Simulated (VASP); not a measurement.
# NaH4IO2 (P1) in VASP: single point with r2SCAN

Aim: the single point of NaH4IO2 with r2SCAN.

Everything below comes from runs of VASP 6.6.1. Logs are shortened: lines on timing, memory, paths and dates and some standing lists are left out, and cuts for length are marked.

### 1 The cell of the first run

The typed cell holds 16 atoms: a = 5.888 Å, b = 6.985 Å, c = 7.011 Å, α = 109.35°, β = 98.61°, γ = 114.74°.

### 2 Single point, r2SCAN

Input file POSCAR:

```
NaH4IO2
1.0
    5.8880597100      0.0036906000     -0.0093246700
   -2.9271531800      6.3418129400      0.0044689900
   -1.0382291500     -3.0417560700      6.2313294100
I Na O H
2 2 4 8
Direct
    0.1377720000      0.8776360000      0.2226600000
    0.8598790000      0.1210590000      0.7740360000
    0.8233280000      0.6354650000      0.4787850000
    0.1748500000      0.3560680000      0.5164260000
    0.3802810000      0.5141410000      0.2814010000
    0.6168880000      0.4845960000      0.7102100000
    0.2250490000      0.7216360000      0.7150420000
    0.7910260000      0.2855730000      0.2969120000
    0.3874800000      0.8435090000      0.7354660000
    0.6181990000      0.1573500000      0.2720450000
    0.2261080000      0.7539640000      0.8579750000
    0.7915090000      0.2593220000      0.1463780000
    0.2709300000      0.3760950000      0.1500820000
    0.7212740000      0.6193550000      0.8497100000
    0.3463790000      0.6280920000      0.2759620000
    0.6596800000      0.3662450000      0.7165490000
```

Input file INCAR.step1:

```
SYSTEM = NaH4IO2
PREC = Accurate
ENCUT = 520
ISMEAR = 0
SIGMA = 0.0274
LREAL = Auto
LASPH = .True.
NELM = 100
NBANDS = 44
GGA = PE
ALGO = Normal
EDIFF = 1E-4
LWAVE = .True.
LCHARG = .False.
```

Input file INCAR.step2:

```
SYSTEM = NaH4IO2
PREC = Accurate
ENCUT = 520
EDIFF = 1E-6
ISMEAR = 0
SIGMA = 0.0274
LREAL = Auto
LASPH = .True.
NELM = 100
ALGO = Normal
ISIF = 2
LWAVE = .False.
LCHARG = .False.
METAGGA = R2SCAN
LMIXTAU = .True.
NBANDS = 44
ISTART = 1
```

Input file KPOINTS:

```
Automatic mesh
0
Gamma
  4 3 3
  0.5 0 0
```

Potentials or basis: VASP PAW PBE potentials, release 64 (I, Na_pv, O, H).

The run is started by

```console
cat potpaw_PBE.64/I/POTCAR potpaw_PBE.64/Na_pv/POTCAR potpaw_PBE.64/O/POTCAR potpaw_PBE.64/H/POTCAR > POTCAR
cp INCAR.step1 INCAR
mpirun -np 1 vasp_std > vasp.out
cp INCAR.step2 INCAR
mpirun -np 1 vasp_std > vasp.out
```

OUTCAR:

```text
SYSTEM = NaH4IO2
   PREC = Accurate
   ENCUT = 520
   EDIFF = 1E-6
   ISMEAR = 0
   LREAL = Auto
   LASPH = .True.
   NELM = 100
   ISIF = 2
   METAGGA = R2SCAN
   ISTART = 1

 ion  position               nearest neighbor table
   1  0.138  0.878  0.223-   3 3.15
   2  0.860  0.121  0.774-   4 3.13
   3  0.823  0.635  0.479-   8 2.26   1 3.15
   4  0.175  0.356  0.516-   8 2.29   7 2.33   6 2.37   2 3.13
   5  0.380  0.514  0.281-  15 0.91  13 0.95
   6  0.617  0.485  0.710-  16 0.97  14 0.97   4 2.37
   7  0.225  0.722  0.715-   9 0.93  11 0.95   4 2.33
   8  0.791  0.286  0.297-  10 0.97  12 1.01   3 2.26   4 2.29
   9  0.387  0.844  0.735-   7 0.93
  10  0.618  0.157  0.272-   8 0.97
  11  0.226  0.754  0.858-   7 0.95
  12  0.792  0.259  0.146-   8 1.01
  13  0.271  0.376  0.150-   5 0.95
  14  0.721  0.619  0.850-   6 0.97
  15  0.346  0.628  0.276-   5 0.91
  16  0.660  0.366  0.717-   6 0.97

  LATTYP: Found a triclinic cell.
 ALAT       =     5.8880682502
 B/A-ratio  =     2.7190140533
 C/A-ratio  =     3.1080852115
 COS(alpha) =     0.0096303083
 COS(beta)  =     0.3813957001
 COS(gamma) =     0.9181484031

  Lattice vectors:

 A1 = (   5.8880597100,   0.0036906000,  -0.0093246700)
 A2 = (  14.7032726000,  -6.3344317400,  -0.0231183300)
 A3 = (   6.9600422100,  15.7327631500,  -6.2410407700)

Analysis of symmetry for initial positions (statically):
=====================================================================
 Subroutine PRICEL returns:
 Original cell was already a primitive cell.

 Routine SETGRP: Setting up the symmetry group for a
 triclinic supercell.

 Subroutine GETGRP returns: Found  1 space group operations
 (whereof  1 operations were pure point group operations)
 out of a pool of  2 trial point group operations.

The static configuration has the point symmetry C_1 .

Analysis of symmetry for dynamics (positions and initial velocities):
=====================================================================
 Subroutine PRICEL returns:
 Original cell was already a primitive cell.

 Routine SETGRP: Setting up the symmetry group for a
 triclinic supercell.

 Subroutine GETGRP returns: Found  1 space group operations
 (whereof  1 operations were pure point group operations)
 out of a pool of  2 trial point group operations.

The dynamic configuration has the point symmetry C_1 .

 Subroutine INISYM returns: Found  1 space group operations
 (whereof  1 operations are pure point group operations),
 and found     1 'primitive' translations

----------------------------------------------------------------------------------------

                                     Primitive cell

  volume of cell :     232.6868

  direct lattice vectors                    reciprocal lattice vectors
     5.888059710  0.003690600 -0.009324670     0.169891523  0.078368923  0.066561315
    -2.927153180  6.341812940  0.004468990     0.000023061  0.157640032  0.076954119
    -1.038229150 -3.041756070  6.231329410     0.000254212  0.000004216  0.160523813

  length of vectors
     5.888068250  6.984757482  7.011395437     0.198583047  0.175420400  0.160524014

  position of ions in fractional coordinates (direct lattice)
     0.137772000  0.877636000  0.222660000
     0.859879000  0.121059000  0.774036000
     0.823328000  0.635465000  0.478785000
     0.174850000  0.356068000  0.516426000
     0.380281000  0.514141000  0.281401000
     0.616888000  0.484596000  0.710210000
[... 8 lines left out ...]
     0.346379000  0.628092000  0.275962000
     0.659680000  0.366245000  0.716549000

  ion indices of the primitive-cell ions
   primitive index   ion index
                 1           1
                 2           2
                 3           3
                 4           4
                 5           5
                 6           6
[... 8 lines left out ...]
                15          15
                16          16

----------------------------------------------------------------------------------------

 KPOINTS: Automatic mesh

Automatic generation of k-mesh.
 Grid dimensions read from file:
 generate k-points for:    4    3    3

 Generating k-lattice:

  Cartesian coordinates                     Fractional coordinates (reciprocal lattice)
     0.042472881  0.019592231  0.016640329     0.250000000  0.000000000  0.000000000
     0.000007687  0.052546677  0.025651373     0.000000000  0.333333333  0.000000000
     0.000084737  0.000001405  0.053507938     0.000000000 -0.000000000  0.333333333

  Length of vectors
     0.049645762  0.058473467  0.053508005

  Shift w.r.t. Gamma in fractional coordinates (k-lattice)
     0.500000000  0.000000000  0.000000000

 Subroutine IBZKPT returns following result:
 ===========================================

 Found     18 irreducible k-points:

 Following reciprocal coordinates:
            Coordinates               Weight
  0.125000  0.000000  0.000000      2.000000
  0.375000 -0.000000  0.000000      2.000000
  0.125000  0.333333  0.000000      2.000000
  0.375000  0.333333  0.000000      2.000000
 -0.375000  0.333333  0.000000      2.000000
 -0.125000  0.333333  0.000000      2.000000
[... 10 lines left out ...]
 -0.375000 -0.333333  0.333333      2.000000
 -0.125000 -0.333333  0.333333      2.000000
   k-points           NKPTS =     18   k-points in BZ     NKDIM =     18   number of bands    NBANDS=     44
   number of dos      NEDOS =    301   number of ions     NIONS =     16
   total plane-waves  NPLWV = 139968
   dimension x,y,z NGX =    48 NGY =   54 NGZ =   54
   dimension x,y,z NGXF=    96 NGYF=  108 NGZF=  108
   ions per type =               2   2   4   8
   NGX,Y,Z   is equivalent  to a cutoff of  13.55, 12.85, 12.80 a.u.
   NGXF,Y,Z  is equivalent  to a cutoff of  27.11, 25.71, 25.61 a.u.
 SYSTEM =  NaH4IO2
   PREC   = accura    normal or accurate (medium, high low for compatibility)
   ISTART =      1    job   : 0-new  1-cont  2-samecut
   ICHARG =      0    charge: 1-file 2-atom 10-const
   ISPIN  =      1    spin polarized calculation?
   LNONCOLLINEAR =      F non collinear calculations
   LSORBIT =      F    spin-orbit coupling
   LASPH  =      T    aspherical Exc in radial PAW
   ENCUT  =  520.0 eV  38.22 Ry    6.18 a.u.  10.95 12.99 13.04*2*pi/ulx,y,z
   NELM   =    100;   NELMIN=  2; NELMDL=  0     # of ELM steps
   EDIFF  = 0.1E-05   stopping-criterion for ELM
   LREAL  =      T    real-space projection
   EDIFFG = 0.1E-04   stopping-criterion for IOM
   NSW    =      0    number of steps for IOM
   IBRION =     -1    ionic relax: 0-MD 1-quasi-New 2-CG
   NFREE  =      0    steps in history (QN), initial steepest desc. (CG)
   ISIF   =      2    stress and relaxation
   ISYM   =      2    0-nonsym 1-usesym 2-fastsym
   POTIM  = 0.5000    time-step for ionic-motion
   TEBEG  =    0.0;   TEEND  =   0.0 temperature during run
   PSTRESS=    0.0 pullay stress
   NELECT =      60.0000    total number of electrons
   NUPDOWN=      -1.0000    fix difference up-down
   EMIN   =  10.00;   EMAX   =-10.00  energy-range for DOS
   EFERMI =   0.00;   METHOD = LEGACY
   ISMEAR =     0;   SIGMA  =   0.03  broadening in eV -4-tet -1-fermi 0-gaus
   EFERMI_NEDOS =   21; number of points for ismear=-14 and -15
   IALGO  =     38    algorithm
   IMIX   =      4    mixing-type and parameters
     AMIX     =   0.40;   BMIX     =  1.00
     AMIX_MAG =   1.60;   BMIX_MAG =  1.00
  volume/ion in A,a.u.               =      14.54        98.14
  Fermi-wavevector in a.u.,A,eV,Ry     =   1.042001  1.969096 14.772734  1.085765
  Thomas-Fermi vector in A             =   2.176646
   LORBIT       =      0    0 simple, 1 ext, 2 COOP (PROOUT), +10 PAW based schemes
   METAGGA = R2SCAN    functional components
   LHFCALC =     F    Hartree Fock is set to
   AEXX    =    0.0000 exact exchange contribution
   IVDW    =     0    specifies the selected vdW correction
   LEPSILON=     F    determine dielectric tensor
   LRPA    =     F    only Hartree local field effects (RPA)
 non-spin polarized calculation
 Gauss-broadening in eV      SIGMA  =   0.03
  energy-cutoff  :      520.00
  volume of cell :      232.69
 maximum number of plane-waves:      6284
 NGX is ok and might be reduce to    48
   NGX = 21   NGY = 25   NGZ = 27

 number of electron      59.9999998 magnetization

 Free energy of the ion-electron system (eV)
  ---------------------------------------------------
  ext. energy  EPLUGINS =         0.00000000
  ---------------------------------------------------
  free energy    TOTEN  =      -125.94046821 eV

  energy without entropy =     -125.94046821  energy(sigma->0) =     -125.94046821

 E-fermi :  -0.6023     XC(G=0):  -8.0608

 val. band max:       -0.7277432000   @ k =  -0.3750  -0.3333   0.3333
 cond. band min:       3.9447755244   @ k =   0.1250   0.0000   0.0000
 fundamental gap:      4.6725187244
 Fermi energy:        -0.6022867531

 k-point     1 :       0.1250    0.0000    0.0000
  band No.  band energies     occupation
      1     -22.9474      2.00000
      2     -22.9281      2.00000
      3     -22.8806      2.00000
      4     -22.8549      2.00000
      5     -22.8120      2.00000
      6     -22.8014      2.00000
[... 34 lines left out ...]
     41       9.0062      0.00000
     42       9.4442      0.00000

 k-point     2 :       0.3750   -0.0000    0.0000
  band No.  band energies     occupation
      1     -22.9565      2.00000
      2     -22.9243      2.00000
      3     -22.8816      2.00000
      4     -22.8583      2.00000
      5     -22.8067      2.00000
      6     -22.8017      2.00000
[... 34 lines left out ...]
     41       9.2446      0.00000
     42       9.4122      0.00000

 k-point     3 :       0.1250    0.3333    0.0000
  band No.  band energies     occupation
      1     -22.9467      2.00000
      2     -22.9289      2.00000
      3     -22.8797      2.00000
      4     -22.8564      2.00000
      5     -22.8123      2.00000
      6     -22.8010      2.00000
[... 34 lines left out ...]
     41       8.5772      0.00000
     42       9.1416      0.00000

 k-point     4 :       0.3750    0.3333    0.0000
  band No.  band energies     occupation
      1     -22.9566      2.00000
      2     -22.9245      2.00000
      3     -22.8812      2.00000
      4     -22.8587      2.00000
      5     -22.8072      2.00000
      6     -22.8011      2.00000
[... 574 lines left out ...]
     41       8.9586      0.00000
     42       9.1121      0.00000

 k-point    17 :      -0.3750   -0.3333    0.3333
  band No.  band energies     occupation
      1     -22.9562      2.00000
      2     -22.9244      2.00000
      3     -22.8814      2.00000
      4     -22.8591      2.00000
      5     -22.8072      2.00000
      6     -22.8011      2.00000
[... 34 lines left out ...]
     41       8.8832      0.00000
     42       9.4081      0.00000

 k-point    18 :      -0.1250   -0.3333    0.3333
  band No.  band energies     occupation
      1     -22.9474      2.00000
      2     -22.9281      2.00000
      3     -22.8800      2.00000
      4     -22.8565      2.00000
      5     -22.8122      2.00000
      6     -22.8010      2.00000
[... 34 lines left out ...]
     41       8.6795      0.00000
     42       9.3760      0.00000
 [bands above 42 left out]

------------------------ aborting loop because EDIFF is reached ----------------------------------------

  FORCE on cell =-STRESS in cart. coord.  units (eV):
  Direction    XX          YY          ZZ          XY          YZ          ZX
  --------------------------------------------------------------------------------------
  -------------------------------------------------------------------------------------
  Total        3.4177682      5.5566780      1.7036536     -0.6396736      0.4450692      0.1362642
  in kB       23.5332219     38.2607977     11.7305965     -4.4045062      3.0645471      0.9382543
  external PRESSURE =      24.5082054 kB  Pullay stress =       0.0000000 kB

 VOLUME and BASIS-vectors are now :
 -----------------------------------------------------------------------------
  energy-cutoff  :      520.00
  volume of cell :      232.69
      direct lattice vectors                 reciprocal lattice vectors
     5.888059710  0.003690600 -0.009324670     0.169891523  0.078368923  0.066561315
    -2.927153180  6.341812940  0.004468990     0.000023061  0.157640032  0.076954119
    -1.038229150 -3.041756070  6.231329410     0.000254212  0.000004216  0.160523813

 POSITION                                       TOTAL-FORCE (eV/Angst)
 -----------------------------------------------------------------------------------
     -1.98894      4.88903      1.39011        -0.033676      0.067136     -0.024271
      3.90503     -1.58352      4.81580         0.032074     -0.018016      0.082748
      2.49061      2.57669      2.97863        -0.219418      0.158974      0.168144
     -0.54891      0.68792      3.21798         0.249486      0.002471      0.080361
      0.44199      2.40604      1.75225         2.615957     -2.935051      1.330264
      1.47643      0.91521      4.42197        -0.273599      0.336842     -0.226852
[... 8 lines left out ...]
     -0.08553      3.14511      1.71919        -2.305491      3.149019     -0.323264
      2.06824      0.14552      4.46054         0.152186     -0.193928      0.135786
 -----------------------------------------------------------------------------------
    total drift:                                0.004563     -0.009564      0.029760

  FREE ENERGIE OF THE ION-ELECTRON SYSTEM (eV)
  ---------------------------------------------------
  free  energy   TOTEN  =      -125.9404682138 eV

  energy  without entropy=     -125.9404682138  energy(sigma->0) =     -125.94046821
```

Run time: 24 min. Hardware: 1 thread of AMD EPYC 7R43 (Zen 3), shared host; peak memory 0.41 GiB.

Results:

```yaml
Free_energy: -125.9405 eV
Pressure: 2.5 GPa
Largest_force: 4.151 eV/Å
Band_gap_on_the_k_mesh: 4.67 eV (least direct gap 4.73 eV)
```

Forces on the atoms (eV/Å):
```
I   -0.034  0.067 -0.024
I    0.032 -0.018  0.083
Na  -0.219  0.159  0.168
Na   0.249  0.002  0.080
O    2.616 -2.935  1.330
O   -0.274  0.337 -0.227
O   -1.332 -1.740 -1.195
O    0.290  0.426 -1.627
H    1.845  2.272  0.004
H   -0.155 -0.220  0.129
H   -0.643 -0.541  1.166
H   -0.112 -0.369  1.198
H   -0.169 -0.275 -0.989
H    0.059 -0.120  0.093
H   -2.305  3.149 -0.323
H    0.152 -0.194  0.136
```

Caveat: the PAW data sets were made with another functional, which shifts forces and pressure a little; spin-orbit coupling is left out, which moves the levels of the heavy elements; a shifted mesh leaves out Γ, where band edges can lie. A k mesh can miss the band edges.
